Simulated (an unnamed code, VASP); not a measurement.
# Cross-check of SnGe between VASP and the unnamed code, part 2 of 2

Wanted: the spread between two codes on one cell, functional and k mesh. The cell is generated by rule, not measured, and may not be a known phase. The cell is taken from a series of runs on this material, whose earlier steps may have relaxed, scaled, displaced or heated it; both programs get it as it stands. Other levels of theory on this material are compared in a session of their own.

VASP 6.6.1 and the unnamed code.

So far: The starting structure; the unnamed code: zone-centre phonons, PBEsol.

## Step 3: VASP: zone-centre phonons, PBEsol

Level of this step: PBEsol; plane waves and PAW (Ge_d, Sn_d); invented cell (VASP).

The same cell, functional, mesh and smearing now go to VASP, with its own data sets.

Lines of VASP's logs that name or quote its potential files are left out.

INCAR

```
SYSTEM = SnGe
PREC = Accurate
ENCUT = 500
EDIFF = 1E-08
NELM = 120
ISMEAR = 1
SIGMA = 0.2
LREAL = .FALSE.
ALGO = Normal
GGA = PS
NBANDS = 20
LORBIT = 11
LWAVE = .FALSE.
LCHARG = .FALSE.
ISIF = 2
IBRION = 8
LASPH = .TRUE.
GGA_COMPAT = .FALSE.
KPAR = 2
```

POSCAR

```
SnGe
1.0
    0.0000000000      2.8520754066      2.8520754066
    2.8520754066      0.0000000000      2.8520754066
    2.8520754066      2.8520754066      0.0000000000
Ge Sn
1 1
Direct
    0.0000000000      0.0000000000      0.0000000000
    0.5000000000      0.5000000000      0.5000000000
```

KPOINTS

```
Automatic mesh
0
Gamma
12 12 12
0 0 0
```

Potentials, in the order of the species: Ge_d and Sn_d (PBE family, release 64).

On the command line:

```
$ mpirun -np 2 vasp_std
```

Numbers of over 12 decimals in the logs are rounded to 6 here.

What it wrote:

```text
[banner, memory and clock lines left out]
running    2 mpi-ranks, on    1 nodes
 distrk:  each k-point on    1 cores,    2 groups
 distr:  one band on    1 cores,    1 groups

 POSCAR found type information on POSCAR GeSn
 POSCAR found :  2 types and       2 ions
|                                                                             |
|               ----> ADVICE to this user running VASP <----                  |
|                                                                             |
|     You enforced a specific xc type in the INCAR file but a different       |
|     [... a line on the potential file left out ...]
|     I HOPE YOU KNOW WHAT YOU ARE DOING!                                     |
|                                                                             |

 LDA part: xc-table for (Slater+PW92), standard interpolation
 POSCAR, INCAR and KPOINTS ok, starting setup
 FFT: planning ... GRIDC
 FFT: planning ... GRID_SOFT
 FFT: planning ... GRID
 WAVECAR not read
 entering main loop
       N       E                     dE             d eps       ncg     rms          rms(c)
DAV:   1     0.190779298014E+03    0.19078E+03   -0.14450E+04  3084   0.309E+03
DAV:   2     0.168681850016E+02   -0.17391E+03   -0.16992E+03  2900   0.549E+02
DAV:   3    -0.811589368539E+01   -0.24984E+02   -0.24785E+02  3256   0.149E+02
DAV:   4    -0.897974534494E+01   -0.86385E+00   -0.86237E+00  3308   0.305E+01
DAV:   5    -0.900039465165E+01   -0.20649E-01   -0.20648E-01  3356   0.497E+00    0.244E+00
DAV:   6    -0.895288253210E+01    0.47512E-01   -0.69141E-02  3400   0.355E+00    0.134E+00
DAV:   7    -0.894215875670E+01    0.10724E-01   -0.33498E-02  3652   0.233E+00    0.248E-01
DAV:   8    -0.894142970769E+01    0.72905E-03   -0.33115E-03  3296   0.759E-01    0.486E-02
DAV:   9    -0.894144655528E+01   -0.16848E-04   -0.18681E-04  3804   0.164E-01    0.338E-02
DAV:  10    -0.894144609482E+01    0.46046E-06   -0.13728E-05  4012   0.512E-02    0.968E-03
DAV:  11    -0.894144565609E+01    0.43873E-06   -0.17250E-06  3824   0.206E-02    0.163E-03
DAV:  12    -0.894144554438E+01    0.11171E-06   -0.39373E-07  3836   0.860E-03    0.793E-04
DAV:  13    -0.894144554576E+01   -0.13752E-08   -0.43819E-08  3292   0.320E-03
   1 F= -.89414455E+01 E0= -.89410214E+01  d E =-.127235E-02
 Linear response reoptimize wavefunctions to high precision
DAV:   1    -0.894144555310E+01   -0.73451E-08   -0.16136E-09  2280   0.435E-04
DAV:   2    -0.894144555314E+01   -0.32742E-10   -0.33219E-10  1768   0.217E-04
 Linear response DOF=           2
 Linear response progress:
  Degree of freedom:   1/  2
       N       E                     dE             d eps       ncg     rms          rms(c)
RMM:   1    -0.187289110898E+00   -0.18729E+00    0.72677E+00  8872   0.415E+01
RMM:   2    -0.194933033694E+00   -0.76439E-02   -0.10683E-02 12450   0.754E-01    0.444E-02
RMM:   3    -0.195080491458E+00   -0.14746E-03   -0.78360E-04 12610   0.198E-01    0.274E-02
RMM:   4    -0.195173384794E+00   -0.92893E-04   -0.11319E-04 13153   0.769E-02    0.454E-03
RMM:   5    -0.195160104237E+00    0.13281E-04   -0.15683E-05 12121   0.245E-02    0.256E-03
RMM:   6    -0.195163618488E+00   -0.35143E-05   -0.24609E-06 13140   0.967E-03    0.709E-04
RMM:   7    -0.195163991444E+00   -0.37296E-06   -0.37330E-07 12835   0.385E-03    0.379E-04
RMM:   8    -0.195164853136E+00   -0.86169E-06   -0.30432E-07 12800   0.184E-03    0.965E-05
RMM:   9    -0.195164707692E+00    0.14544E-06   -0.16999E-06 13395   0.904E-04    0.837E-05
RMM:  10    -0.195164849897E+00   -0.14220E-06   -0.16803E-06 13565   0.480E-04    0.462E-05
RMM:  11    -0.195165103826E+00   -0.25393E-06   -0.13249E-06 13019   0.276E-04    0.259E-05
RMM:  12    -0.195165488698E+00   -0.38487E-06   -0.94460E-07 12988   0.179E-04    0.252E-05
RMM:  13    -0.195165268607E+00    0.22009E-06   -0.64883E-07 13044   0.116E-04    0.149E-05
RMM:  14    -0.195165302036E+00   -0.33429E-07   -0.47330E-07 13333   0.784E-05    0.130E-05
RMM:  15    -0.195165329803E+00   -0.27768E-07   -0.34059E-07 12766   0.601E-05    0.116E-05
RMM:  16    -0.195165390664E+00   -0.60860E-07   -0.23225E-07 13008   0.507E-05    0.470E-06
RMM:  17    -0.195165468722E+00   -0.78058E-07   -0.15923E-07 13613   0.463E-05    0.500E-06
RMM:  18    -0.195165446835E+00    0.21887E-07   -0.10363E-07 12319   0.390E-05    0.147E-06
RMM:  19    -0.195165455502E+00   -0.86671E-08   -0.81264E-08 10837   0.361E-05    0.244E-06
 first order change of Fermi-energy   0.40771E-03
 force on displaced ion       1 direction 1 :  -3.089   0.000   0.000
 Linear response progress:
  Degree of freedom:   2/  2
       N       E                     dE             d eps       ncg     rms          rms(c)
RMM:   1    -0.211781137790E+00   -0.21178E+00    0.56240E-01  7711   0.896E+00
RMM:   2    -0.217530493444E+00   -0.57494E-02   -0.16459E-02 12148   0.960E-01    0.590E-02
RMM:   3    -0.217754814149E+00   -0.22432E-03   -0.23547E-03 12594   0.366E-01    0.227E-02
RMM:   4    -0.217727771337E+00    0.27043E-04   -0.33472E-04 13079   0.156E-01    0.146E-02
RMM:   5    -0.217728396438E+00   -0.62510E-06   -0.66801E-05 12798   0.738E-02    0.423E-03
RMM:   6    -0.217730606217E+00   -0.22098E-05   -0.11627E-05 12797   0.299E-02    0.214E-03
RMM:   7    -0.217732491482E+00   -0.18853E-05   -0.24200E-06 13047   0.134E-02    0.125E-03
RMM:   8    -0.217733120660E+00   -0.62918E-06   -0.46402E-07 13056   0.617E-03    0.816E-04
RMM:   9    -0.217733731459E+00   -0.61080E-06    0.11748E-07 13220   0.277E-03    0.167E-04
RMM:  10    -0.217733977149E+00   -0.24569E-06    0.11421E-07 13363   0.137E-03    0.284E-05
RMM:  11    -0.217733991758E+00   -0.14609E-07    0.20112E-07 13304   0.678E-04    0.265E-05
RMM:  12    -0.217733984924E+00    0.68336E-08    0.11161E-07 12974   0.364E-04    0.243E-05
RMM:  13    -0.217733992203E+00   -0.72789E-08    0.67173E-08 11832   0.218E-04    0.418E-05
 first order change of Fermi-energy  -0.20792E-03
 force on displaced ion       2 direction 1 :  -3.069   0.000   0.000
 Linear response finished
```

Hardware: 2 MPI ranks of AMD EPYC 7R13 (Zen 3), shared host.

From OUTCAR (step 3):

```text
ion  position               nearest neighbor table
   1  0.000  0.000  0.000-   2 2.85   2 2.85   2 2.85   2 2.85   2 2.85   2 2.85
   2  0.500  0.500  0.500-   1 2.85   1 2.85   1 2.85   1 2.85   1 2.85   1 2.85

  LATTYP: Found a face centered cubic cell.
 ALAT       =     5.7041508132

 Subroutine GETGRP returns: Found 48 space group operations
 (whereof 48 operations were pure point group operations)

The static configuration has the point symmetry O_h .

 Found     72 irreducible k-points:

   k-points           NKPTS =     72   k-points in BZ     NKDIM =     72   number of bands    NBANDS=     20

   dimension x,y,z NGX =    30 NGY =   30 NGZ =   30
   dimension x,y,z NGXF=    60 NGYF=   60 NGZF=   60

   ENCUT  =  500.0 eV  36.75 Ry    6.06 a.u.   7.35  7.35  7.35*2*pi/ulx,y,z

   NELECT =      28.0000    total number of electrons

 k-points in reciprocal lattice and weights: Automatic mesh
   0.00000000  0.00000000  0.00000000       0.001
   0.08333333  0.00000000  0.00000000       0.005
   0.16666667  0.00000000  0.00000000       0.005
   0.25000000  0.00000000  0.00000000       0.005
   0.33333333  0.00000000  0.00000000       0.005
   0.41666667  0.00000000  0.00000000       0.005
   0.50000000  0.00000000  0.00000000       0.002
   0.08333333  0.08333333  0.00000000       0.003
   0.16666667  0.08333333  0.00000000       0.014
[...]
-0.33333333  0.50000000  0.16666667       0.007
  -0.25000000  0.50000000  0.25000000       0.003

 average (electrostatic) potential at core
       1 -71.7641       2 -99.6203

  Total       -0.0154904     -0.0154904     -0.0154904      0.0000000      0.0000000      0.0000000
  in kB       -0.5348852     -0.5348852     -0.5348852      0.0000000      0.0000000      0.0000000
  external PRESSURE =      -0.5348852 kB  Pullay stress =       0.0000000 kB

  energy-cutoff  :      500.00
  volume of cell :       46.40
      direct lattice vectors                 reciprocal lattice vectors
     0.000000000  2.852075407  2.852075407    -0.175310933  0.175310933  0.175310933
     2.852075407  0.000000000  2.852075407     0.175310933 -0.175310933  0.175310933
     2.852075407  2.852075407  0.000000000     0.175310933  0.175310933 -0.175310933

 POSITION                                       TOTAL-FORCE (eV/Angst)
 -----------------------------------------------------------------------------------
      0.00000      0.00000      0.00000        -0.000000      0.000000      0.000000
      2.85208      2.85208      2.85208         0.000000     -0.000000     -0.000000
 -----------------------------------------------------------------------------------
    total drift:                                0.000000      0.000000      0.000000

 Eigenvectors and eigenvalues of the dynamical matrix
 ----------------------------------------------------

   1 f  =    4.088260 THz    25.687296 2PiTHz  136.369679 cm-1    16.907678 meV
             X         Y         Z           dx          dy          dz
      0.000000  0.000000  0.000000     0.788680    0.000000    0.000000
      2.852075  2.852075  2.852075    -0.614804    0.000000    0.000000

   2 f  =    4.088260 THz    25.687296 2PiTHz  136.369679 cm-1    16.907678 meV
             X         Y         Z           dx          dy          dz
      0.000000  0.000000  0.000000    -0.000000   -0.000000    0.788680
      2.852075  2.852075  2.852075    -0.000000   -0.000000   -0.614804

   3 f  =    4.088260 THz    25.687296 2PiTHz  136.369679 cm-1    16.907678 meV
             X         Y         Z           dx          dy          dz
      0.000000  0.000000  0.000000    -0.000000   -0.788680   -0.000000
      2.852075  2.852075  2.852075    -0.000000    0.614804    0.000000

   4 f/i=    0.006479 THz     0.040711 2PiTHz    0.216127 cm-1     0.026796 meV
             X         Y         Z           dx          dy          dz
      0.000000  0.000000  0.000000     0.241073    0.100620   -0.556546
      2.852075  2.852075  2.852075     0.309252    0.129077   -0.713946

   5 f/i=    0.006479 THz     0.040711 2PiTHz    0.216127 cm-1     0.026796 meV
             X         Y         Z           dx          dy          dz
      0.000000  0.000000  0.000000     0.022832   -0.606234   -0.099713
      2.852075  2.852075  2.852075     0.029289   -0.777687   -0.127914

   6 f/i=    0.006479 THz     0.040711 2PiTHz    0.216127 cm-1     0.026796 meV
             X         Y         Z           dx          dy          dz
      0.000000  0.000000  0.000000     0.565107   -0.018430    0.241449
      2.852075  2.852075  2.852075     0.724929   -0.023643    0.309735

 ELASTIC MODULI CONTR FROM IONIC RELAXATION (kBar)
 Direction    XX          YY          ZZ          XY          YZ          ZX
 --------------------------------------------------------------------------------
 XX           0.0000      0.0000      0.0000      0.0000      0.0000      0.0000
 YY           0.0000      0.0000      0.0000      0.0000      0.0000      0.0000
 ZZ           0.0000      0.0000      0.0000      0.0000      0.0000      0.0000
 XY           0.0000      0.0000      0.0000      0.0000      0.0000      0.0000
 YZ           0.0000      0.0000      0.0000      0.0000      0.0000      0.0000
 ZX           0.0000      0.0000      0.0000      0.0000      0.0000      0.0000
 --------------------------------------------------------------------------------
```

## Step 4: Side by side

Known differences besides the potentials themselves: the cutoff is 420 eV in the unnamed code and 500 eV in VASP; the unnamed code makes its cores anew for this functional, VASP keeps those of its PBE data sets. Total energies have different zeros and are not compared.

Compared:

```csv
quantity,unnamed code,VASP,difference
optical mode 1 to 3 (cm⁻¹),137.2,136.4,+0.65 %
```

Modes are paired by rising frequency, not by their patterns, so a pair may set unlike modes beside each other; they are those without the splitting of longitudinal modes.

## Step 5: Results

```yaml
r_m_s_difference_of_the_optical_zone_centre_modes_each_program_s_sorted_by_frequency_zone_centre_phonons_pbesol: 0.88 cm⁻¹
difference_in_optical_mode_1_to_3_zone_centre_phonons_pbesol: +0.6 %
```

The r.m.s. difference of the optical zone-centre modes, each program's sorted by frequency is 0.88 cm⁻¹ (zone-centre phonons, PBEsol). Among the rows given in per cent, the largest difference of the zone-centre phonons, PBEsol pair is in optical mode 1 to 3, +0.6 %. 6 further pairs of this series are not shown here. Such differences can come from data sets, numerical settings and the points named under the comparisons, not from the functional's error against experiment.

[Lines on the potential files, build, host, timing and source positions are cut from VASP's logs without a mark.]

[Logs are printed without paths, hosts, clocks, repeated set-up lines and the standing remarks that a program may print on its own settings, such as how far it seeks lower states.]

[Hosts, paths, dates, database ids (printed as entryN), source tags and the programs' standing remarks are cut or masked in the printed files.]

[VASP runs that did not converge can be left out without a line of their own.]
